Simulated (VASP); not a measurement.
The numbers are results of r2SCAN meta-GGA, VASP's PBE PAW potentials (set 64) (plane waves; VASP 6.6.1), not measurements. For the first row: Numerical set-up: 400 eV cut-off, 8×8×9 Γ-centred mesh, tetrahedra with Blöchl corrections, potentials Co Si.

```json
[
 {"system": "Co3Si (space group P6_3/mmc, run without spin polarisation)", "energy (eV/atom)": "-12.2067"},
 {"system": "Co (hcp, ferromagnetic)", "energy (eV/atom)": "-13.2067"},
 {"system": "Si (diamond)", "energy (eV/atom)": "-8.7749"}
]
```

The references are the elements' solids at the same level; no temperature or zero-point terms are added.

Task: What is the formation energy per atom of non-magnetic Co3Si from these references?

Result: The references average (6×(-13.2067) + 2×(-8.7749))/8 = -12.0988 eV, so the formation energy is -12.2067 − (-12.0988) = -0.108 eV/atom. This holds for the non-magnetic state only: magnetic order was not tried for Co3Si, and if it lowers the energy, the formation energy is more negative.
